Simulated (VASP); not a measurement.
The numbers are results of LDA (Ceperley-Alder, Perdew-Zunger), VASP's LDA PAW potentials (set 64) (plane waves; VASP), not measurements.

VASP ran on this input.

**INCAR**
```
SYSTEM = Cr
PREC = Accurate; ENCUT = 500; LREAL = .False.
LASPH = .True.
EDIFF = 1E-6; NELM = 100; ALGO = Normal
LMAXMIX = 4
ISMEAR = 1; SIGMA = 0.1
IBRION = 2; NSW = 40; ISIF = 3
EDIFFG = -0.02
LWAVE = .False.; LCHARG = .False.
```

POSCAR:
```
Cr
1
    2.7831790601    -0.0000000000     0.0000000000
    0.0000000000     2.7831790601     0.0000000000
    0.0000000000     0.0000000000     2.7831790601
Cr
2
Direct
  0.0000000000   0.0000000000   0.0000000000
  0.5000000000   0.5000000000   0.5000000000
```

KPOINTS:
```
Regular mesh
0
gamma
 13 13 13
0 0 0
```

POTCAR, in this order: Cr_pv (LDA.64 set). Program: vasp_std.

### Question
What does the run give for the energy per atom (σ→0), volume per atom, band gap (on the k-mesh)?

### Answer

| Property | Value |
|---|---|
| energy per atom (σ→0) | -1025.4 kJ/mol-atom |
| band gap (on the k-mesh) | none (metal, semimetal or under 0.01 eV) |
| volume per atom | 10.84 Å³/atom |

OSZICAR:
```
...
DAV:   1    -0.212892966198E+02   -0.36580E-01   -0.77172E-01  2776   0.134E+01    0.150E+00
DAV:   2    -0.212557029763E+02    0.33594E-01   -0.21532E-01  2824   0.538E+00    0.252E-01
DAV:   3    -0.212549794325E+02    0.72354E-03   -0.20510E-03  2736   0.591E-01    0.150E-01
DAV:   4    -0.212546341612E+02    0.34527E-03   -0.54074E-04  2848   0.271E-01    0.241E-02
DAV:   5    -0.212546282045E+02    0.59567E-05   -0.81480E-05  3024   0.113E-01    0.139E-02
DAV:   6    -0.212546273052E+02    0.89930E-06   -0.23532E-05  2944   0.513E-02    0.596E-03
DAV:   7    -0.212546267227E+02    0.58253E-06   -0.15820E-06  1880   0.118E-02
   3 F= -.21254627E+02 E0= -.21254667E+02  d E =-.701214E-03
```

The crystal is non-magnetic bcc Cr in its two-atom cubic cell. This run relaxes it. Symmetry was kept, so distortions that lower it aren't found. The run is not spin-polarised, so no magnetic state was tried.
